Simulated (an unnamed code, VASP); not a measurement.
This is a calculation of MoI for VASP 6.6.1.

File INCAR:

```
ALGO = Normal ; EDIFF = 1E-6
EDIFFG = -0.005 ; ENCUT = 600
GGA = PE ; IBRION = 2
ISIF = 3 ; ISMEAR = -1
IVDW = 13 ; LASPH = True
LCHARG = False ; LREAL = False
LWAVE = False ; NELM = 100
NSW = 40 ; PREC = Accurate
SIGMA = 0.05
```

Contents of KPOINTS:

```
k-points
0
Gamma
  7 7 5
```

Contents of POSCAR:

```
MoI
1.0
    3.6232628200      0.0000000000      0.0000000000
    0.0000000000      3.6232628200      0.0000000000
    0.0000000000      0.0000000000      5.0420814100
Mo I
1 1
Direct
    0.5000000000      0.5000000000      0.5000000000
    0.0000000000      0.0000000000      0.5000000000
```

Potentials or basis: VASP PAW PBE potentials, release 64 (Mo_sv, I).

The run is started by

```bash
$ cat potpaw_PBE.64/Mo_sv/POTCAR potpaw_PBE.64/I/POTCAR > POTCAR
$ mpirun -np 1 vasp_std > vasp.out
```

Problem. Translate it to the unnamed code. Potentials there: unnamed-code PAW.

Solution. As run (the cutoff follows the program's own potentials):

Contents of input.yaml:

```yaml
crystal:
  lattice:
    - [3.62326282, 0.0, 0.0]
    - [0.0, 3.62326282, 0.0]
    - [0.0, 0.0, 5.04208141]
  atoms:
    - { symbol: Mo, position: [0.5, 0.5, 0.5] }
    - { symbol: I, position: [0.0, 0.0, 0.5] }
hamiltonian:
  xc: pbe
  pseudopotentials: { kind: paw }
  dispersion: d4
kpoints:
  mp_grid: { grid: [7, 7, 5] }
scf:
  occupations: { method: fermi_dirac, width: 0.05 }
output:
  forces: true
  stress: true
  eigenvalues: true
relax:
  f_tol: 0.01
  max_steps: 40
  cell: { stress_tol: 0.05 }
```

Potentials or basis: unnamed-code PAW.

Run with:

```sh
$ dft run input.yaml --threads 2 --pin off --max-ram 5632MiB --backend cpu --events-out ev --progress --plain --runs-dir out
```

Both were run:

|  | VASP | unnamed code | unnamed code less VASP |
| --- | --- | --- | --- |
| gap on the k mesh at the Fermi level, each at its own relaxed structure (eV) | none | none | - |
| relaxed volume (Å³/atom) | 22.96 | 22.97 | +0.004 |
| relaxed cell length with the largest relative difference (Å) | 3.108 | 3.107 | -0.0011 |
| energy change over the relaxation (meV/atom) | -884 | -888 | -4.3 |

A gap of «none» marks a metal or a gap that the smearing closes. The two sets of potentials don't hold the same shells in valence.

Caveats: the volume moved by over 15 %; an odd number of electrons without spin polarisation forces a metal; a magnetic or distorted state may lie lower; the plane-wave basis is chosen anew once the cell has moved, so the energies of steps on either side of that aren't comparable (unnamed code). Spin-orbit coupling is left out, which matters for the levels of I.

Time and hardware:

|  | VASP | unnamed code |
| --- | --- | --- |
| wall time | not given | 18 s |
| run on | 1 core | 2 threads |
| processor | Intel Xeon Platinum 8488C (Sapphire Rapids) | Arm Neoverse V2 |
| launch command | `mpirun -np 1 vasp_std > vasp.out` | `dft run input.yaml --threads 2 --pin off --max-ram 5632MiB --backend cpu --events-out ev --progress --plain --runs-dir out` |

Each run was timed once on a host shared with other jobs, which can slow it. The unnamed code's time covers its whole relaxation, of 15 steps. The unnamed code was a development build. These times show the scale of the cost.
